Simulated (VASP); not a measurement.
# Sn2SeS (P4/mmm) in VASP: notebook, part 2 of 2

VASP 6.6.1. Earlier steps stand in the parts before.

## Step 3: Single point, PBE

INCAR reads:

```
SYSTEM = Sn2SeS
PREC = Accurate
ENCUT = 500
EDIFF = 1E-6
ISMEAR = -1
SIGMA = 0.02
LREAL = .FALSE.
LASPH = .TRUE.
NELM = 120
ALGO = Normal
ISIF = 2
LWAVE = .FALSE.
LCHARG = .FALSE.
GGA = PE
NBANDS = 28
GGA_COMPAT = .FALSE.
```

KPOINTS reads:

```
regular mesh
0
G
  4 4 4
  0 0 0
```

POSCAR reads:

```
Sn2SeS
1.0
    4.1743298384      0.0000000000      0.0000000000
    0.0000000000      4.1743298384      0.0000000000
    0.0000000000      0.0000000000      5.9301221255
S Sn Se
1 2 1
Direct
    0.0000000000      0.0000000000      0.0000000000
    0.0000000000      0.0000000000      0.5000000000
    0.5000000000      0.5000000000      0.0000000000
    0.5000000000      0.5000000000      0.5000000000
```

Potentials or basis: VASP PAW PBE potentials, release 64 (S, Sn_d, Se).

Started as:

```bash
$ cat potpaw_PBE.64/S/POTCAR potpaw_PBE.64/Sn_d/POTCAR potpaw_PBE.64/Se/POTCAR > POTCAR
$ mpirun -np 1 vasp_std > vasp.out
```

OUTCAR:

```text
SYSTEM = Sn2SeS
   PREC = Accurate
   ENCUT = 500
   EDIFF = 1E-6
   ISMEAR = -1
   LREAL = .FALSE.
   LASPH = .TRUE.
   NELM = 120
   ISIF = 2
   GGA = PE

 ion  position               nearest neighbor table
   1  0.000  0.000  0.000-   3 2.95   3 2.95   3 2.95   3 2.95   2 2.97   2 2.97
   2  0.000  0.000  0.500-   4 2.95   4 2.95   4 2.95   4 2.95   1 2.97   1 2.97
   3  0.500  0.500  0.000-   1 2.95   1 2.95   1 2.95   1 2.95   4 2.97   4 2.97
   4  0.500  0.500  0.500-   2 2.95   2 2.95   2 2.95   2 2.95   3 2.97   3 2.97

  LATTYP: Found a simple tetragonal cell.
 ALAT       =     4.1743298384
 C/A-ratio  =     1.4206165672

  Lattice vectors:

 A1 = (   4.1743298384,   0.0000000000,   0.0000000000)
 A2 = (   0.0000000000,   4.1743298384,   0.0000000000)
 A3 = (   0.0000000000,   0.0000000000,   5.9301221255)

Analysis of symmetry for initial positions (statically):
=====================================================================
 Subroutine PRICEL returns:
 Original cell was already a primitive cell.

 Routine SETGRP: Setting up the symmetry group for a
 simple tetragonal supercell.

 Subroutine GETGRP returns: Found 16 space group operations
 (whereof 16 operations were pure point group operations)
 out of a pool of 16 trial point group operations.

The static configuration has the point symmetry D_4h.

Analysis of symmetry for dynamics (positions and initial velocities):
=====================================================================
 Subroutine PRICEL returns:
 Original cell was already a primitive cell.

 Routine SETGRP: Setting up the symmetry group for a
 simple tetragonal supercell.

 Subroutine GETGRP returns: Found 16 space group operations
 (whereof 16 operations were pure point group operations)
 out of a pool of 16 trial point group operations.

The dynamic configuration has the point symmetry D_4h.

 Subroutine INISYM returns: Found 16 space group operations
 (whereof 16 operations are pure point group operations),
 and found     1 'primitive' translations

----------------------------------------------------------------------------------------

                                     Primitive cell

  volume of cell :     103.3326

  direct lattice vectors                    reciprocal lattice vectors
     4.174329838  0.000000000  0.000000000     0.239559412  0.000000000  0.000000000
     0.000000000  4.174329838  0.000000000     0.000000000  0.239559412  0.000000000
     0.000000000  0.000000000  5.930122125     0.000000000  0.000000000  0.168630591

  length of vectors
     4.174329838  4.174329838  5.930122125     0.239559412  0.239559412  0.168630591

  position of ions in fractional coordinates (direct lattice)
     0.000000000  0.000000000  0.000000000
     0.000000000  0.000000000  0.500000000
     0.500000000  0.500000000  0.000000000
     0.500000000  0.500000000  0.500000000

  ion indices of the primitive-cell ions
   primitive index   ion index
                 1           1
                 2           2
                 3           3
                 4           4

----------------------------------------------------------------------------------------

 KPOINTS: regular mesh

Automatic generation of k-mesh.
 Grid dimensions read from file:
 generate k-points for:    4    4    4

 Generating k-lattice:

  Cartesian coordinates                     Fractional coordinates (reciprocal lattice)
     0.059889853  0.000000000  0.000000000     0.250000000  0.000000000  0.000000000
     0.000000000  0.059889853  0.000000000     0.000000000  0.250000000  0.000000000
     0.000000000  0.000000000  0.042157648     0.000000000  0.000000000  0.250000000

  Length of vectors
     0.059889853  0.059889853  0.042157648

  Shift w.r.t. Gamma in fractional coordinates (k-lattice)
     0.000000000  0.000000000  0.000000000

 Subroutine IBZKPT returns following result:
 ===========================================

 Found     18 irreducible k-points:

 Following reciprocal coordinates:
            Coordinates               Weight
  0.000000  0.000000  0.000000      1.000000
  0.250000  0.000000  0.000000      4.000000
  0.500000  0.000000  0.000000      2.000000
  0.250000  0.250000  0.000000      4.000000
  0.500000  0.250000  0.000000      4.000000
  0.500000  0.500000  0.000000      1.000000
[... 10 lines left out ...]
  0.500000  0.250000  0.500000      4.000000
  0.500000  0.500000  0.500000      1.000000
   k-points           NKPTS =     18   k-points in BZ     NKDIM =     18   number of bands    NBANDS=     28
   number of dos      NEDOS =    301   number of ions     NIONS =      4
   total plane-waves  NPLWV =  43200
   dimension x,y,z NGX =    30 NGY =   30 NGZ =   48
   dimension x,y,z NGXF=    60 NGYF=   60 NGZF=   96
   ions per type =               1   2   1
   NGX,Y,Z   is equivalent  to a cutoff of  11.95, 11.95, 13.46 a.u.
   NGXF,Y,Z  is equivalent  to a cutoff of  23.90, 23.90, 26.91 a.u.
 SYSTEM =  Sn2SeS
   PREC   = accura    normal or accurate (medium, high low for compatibility)
   ISTART =      0    job   : 0-new  1-cont  2-samecut
   ICHARG =      2    charge: 1-file 2-atom 10-const
   ISPIN  =      1    spin polarized calculation?
   LNONCOLLINEAR =      F non collinear calculations
   LSORBIT =      F    spin-orbit coupling
   LASPH  =      T    aspherical Exc in radial PAW
   ENCUT  =  500.0 eV  36.75 Ry    6.06 a.u.   7.61  7.61 10.81*2*pi/ulx,y,z
   NELM   =    120;   NELMIN=  2; NELMDL= -5     # of ELM steps
   EDIFF  = 0.1E-05   stopping-criterion for ELM
   LREAL  =      F    real-space projection
   EDIFFG = 0.1E-04   stopping-criterion for IOM
   NSW    =      0    number of steps for IOM
   IBRION =     -1    ionic relax: 0-MD 1-quasi-New 2-CG
   NFREE  =      0    steps in history (QN), initial steepest desc. (CG)
   ISIF   =      2    stress and relaxation
   ISYM   =      2    0-nonsym 1-usesym 2-fastsym
   POTIM  = 0.5000    time-step for ionic-motion
   TEBEG  =    0.0;   TEEND  =   0.0 temperature during run
   PSTRESS=    0.0 pullay stress
   NELECT =      40.0000    total number of electrons
   NUPDOWN=      -1.0000    fix difference up-down
   EMIN   =  10.00;   EMAX   =-10.00  energy-range for DOS
   EFERMI =   0.00;   METHOD = LEGACY
   ISMEAR =    -1;   SIGMA  =   0.02  broadening in eV -4-tet -1-fermi 0-gaus
   EFERMI_NEDOS =   21; number of points for ismear=-14 and -15
   IALGO  =     38    algorithm
   IMIX   =      4    mixing-type and parameters
     AMIX     =   0.40;   BMIX     =  1.00
     AMIX_MAG =   1.60;   BMIX_MAG =  1.00
  volume/ion in A,a.u.               =      25.83       174.33
  Fermi-wavevector in a.u.,A,eV,Ry     =   1.193115  2.254661 19.368224  1.423524
  Thomas-Fermi vector in A             =   2.329137
   LORBIT       =      0    0 simple, 1 ext, 2 COOP (PROOUT), +10 PAW based schemes
   GGA     = PE    functional components
   LHFCALC =     F    Hartree Fock is set to
   AEXX    =    0.0000 exact exchange contribution
   IVDW    =     0    specifies the selected vdW correction
   LEPSILON=     F    determine dielectric tensor
   LRPA    =     F    only Hartree local field effects (RPA)
 non-spin polarized calculation
  energy-cutoff  :      500.00
  volume of cell :      103.33
 maximum number of plane-waves:      2634
   NGX = 15   NGY = 15   NGZ = 21

 number of electron      39.9999980 magnetization

 Free energy of the ion-electron system (eV)
  ---------------------------------------------------
  ext. energy  EPLUGINS =         0.00000000
  ---------------------------------------------------
  free energy    TOTEN  =       -16.94264264 eV

  energy without entropy =      -16.94264242  energy(sigma->0) =      -16.94264253

 E-fermi :   6.3659     XC(G=0):  -9.7139

 val. band max:        6.1282789552   @ k =   0.5000   0.0000   0.5000
 cond. band min:       6.6039765340   @ k =   0.5000   0.0000   0.5000
 fundamental gap:      0.4756975787
 Fermi energy:         6.3658865111

 k-point     1 :       0.0000    0.0000    0.0000
  band No.  band energies     occupation
      1     -15.6031      2.00000
      2     -15.5769      2.00000
      3     -15.5730      2.00000
      4     -15.5730      2.00000
      5     -15.5694      2.00000
      6     -15.5689      2.00000
[... 20 lines left out ...]
     27      11.8324      0.00000
[... 505 lines left out ...]
      6     -15.5651      2.00000
[... 20 lines left out ...]
     27      13.4594      0.00000
     28      13.4607      0.00000

------------------------ aborting loop because EDIFF is reached ----------------------------------------

  FORCE on cell =-STRESS in cart. coord.  units (eV):
  Direction    XX          YY          ZZ          XY          YZ          ZX
  --------------------------------------------------------------------------------------
  -------------------------------------------------------------------------------------
  Total        0.5486078      0.5486078      0.1200975      0.0000000      0.0000000      0.0000000
  in kB        8.5061969      8.5061969      1.8621196      0.0000000      0.0000000      0.0000000
  external PRESSURE =       6.2915045 kB  Pullay stress =       0.0000000 kB

 VOLUME and BASIS-vectors are now :
 -----------------------------------------------------------------------------
  energy-cutoff  :      500.00
  volume of cell :      103.33
      direct lattice vectors                 reciprocal lattice vectors
     4.174329838  0.000000000  0.000000000     0.239559412  0.000000000  0.000000000
     0.000000000  4.174329838  0.000000000     0.000000000  0.239559412  0.000000000
     0.000000000  0.000000000  5.930122125     0.000000000  0.000000000  0.168630591

 POSITION                                       TOTAL-FORCE (eV/Angst)
 -----------------------------------------------------------------------------------
      0.00000      0.00000      0.00000         0.000000      0.000000      0.000000
      0.00000      0.00000      2.96506         0.000000      0.000000      0.000000
      2.08716      2.08716      0.00000         0.000000      0.000000      0.000000
      2.08716      2.08716      2.96506         0.000000      0.000000      0.000000
 -----------------------------------------------------------------------------------
    total drift:                                0.000000      0.000000     -0.000000

  FREE ENERGIE OF THE ION-ELECTRON SYSTEM (eV)
  ---------------------------------------------------
  free  energy   TOTEN  =       -16.9426426398 eV

  energy  without entropy=      -16.9426424151  energy(sigma->0) =      -16.94264253
```

OSZICAR:

```text
N       E                     dE             d eps       ncg     rms          rms(c)
DAV:   1     0.353781736034E+03    0.35378E+03   -0.18957E+04  1024   0.181E+03
DAV:   2     0.304075108913E+02   -0.32337E+03   -0.31452E+03  1016   0.466E+02
DAV:   3    -0.152508196769E+02   -0.45658E+02   -0.44625E+02  1236   0.150E+02
DAV:   4    -0.173948092268E+02   -0.21440E+01   -0.21326E+01  1152   0.338E+01
DAV:   5    -0.174520949612E+02   -0.57286E-01   -0.57271E-01  1308   0.603E+00    0.626E+00
DAV:   6    -0.169340245938E+02    0.51807E+00   -0.12774E+00  1332   0.577E+00    0.417E+00
DAV:   7    -0.169403760693E+02   -0.63515E-02   -0.23932E-01  1192   0.196E+00    0.196E+00
DAV:   8    -0.169425241666E+02   -0.21481E-02   -0.22668E-02  1124   0.101E+00    0.218E-01
DAV:   9    -0.169424002723E+02    0.12389E-03   -0.44496E-03  1248   0.372E-01    0.100E-01
DAV:  10    -0.169425529153E+02   -0.15264E-03   -0.54067E-04  1184   0.138E-01    0.578E-02
DAV:  11    -0.169426371385E+02   -0.84223E-04   -0.11592E-04  1108   0.637E-02    0.133E-02
DAV:  12    -0.169426420718E+02   -0.49334E-05   -0.79960E-06  1028   0.171E-02    0.664E-03
DAV:  13    -0.169426426398E+02   -0.56793E-06   -0.97556E-07   768   0.653E-03
   1 F= -.16942643E+02 E0= -.16942643E+02  d E =-.224649E-06
```

Run time: 24 s. Hardware: 1 thread of Intel Xeon 6975P-C (Granite Rapids), shared host; peak memory 0.21 GiB.

What came out:

```yaml
Free_energy: -16.9426 eV
Pressure: 0.6 GPa
Band_gap_on_the_k_mesh: 0.48 eV
```

Caveat: spin-orbit coupling is left out, which moves the levels of the heavy elements. A k mesh can miss the band edges.

## Step 4: Single point, PBEsol

INCAR reads:

```
PREC = Accurate ; ENCUT = 500
EDIFF = 1E-6 ; ISMEAR = -1
SIGMA = 0.02 ; LREAL = False
LASPH = True ; NELM = 120
ALGO = Normal ; ISIF = 2
LWAVE = False ; LCHARG = False
GGA = PS ; NBANDS = 28
GGA_COMPAT = False
```

KPOINTS reads:

```
Automatic mesh
0
Gamma
  4 4 4
```

POSCAR is that of step 3.

Started as:

```bash
$ cat potpaw_PBE.64/S/POTCAR potpaw_PBE.64/Sn_d/POTCAR potpaw_PBE.64/Se/POTCAR > POTCAR
$ mpirun -np 1 vasp_std > vasp.out
```

It took 27 s on 1 thread of Intel Xeon 6975P-C (Granite Rapids), shared host; peak memory 0.22 GiB.

Results (log left out):

| Quantity | Value |
| --- | --- |
| Free energy | -18.4385 eV |
| Pressure | -2.3 GPa |
| Band gap on the k mesh | 0.56 eV |

Stress tensor (GPa, compression positive):
```
-2.12  0.00  0.00
 0.00 -2.12  0.00
 0.00  0.00 -2.75
```

Levels at points of the mesh, in eV from the valence-band top:
```tsv
k point	band 18	band 19	band 20	band 21	band 22	band 23
(0.00, 0.00, 0.00)	-2.38	-2.38	-2.34	2.94	4.40	4.54
(0.50, 0.00, 0.00)	-2.21	-0.71	-0.47	1.05	1.28	1.70
(0.50, 0.50, 0.00)	-3.82	-3.82	-3.69	2.93	2.93	4.97
(0.00, 0.00, 0.50)	-3.10	-1.85	-1.70	1.96	2.23	3.76
(0.50, 0.00, 0.50)	-2.08	-0.13	0.00	0.56	0.68	1.22
(0.50, 0.50, 0.50)	-4.75	-1.11	-0.77	1.57	1.58	4.20
```

Caveat: the PAW data sets were made with another functional, which shifts forces and pressure a little; spin-orbit coupling is left out, which moves the levels of the heavy elements. A k mesh can miss the band edges.
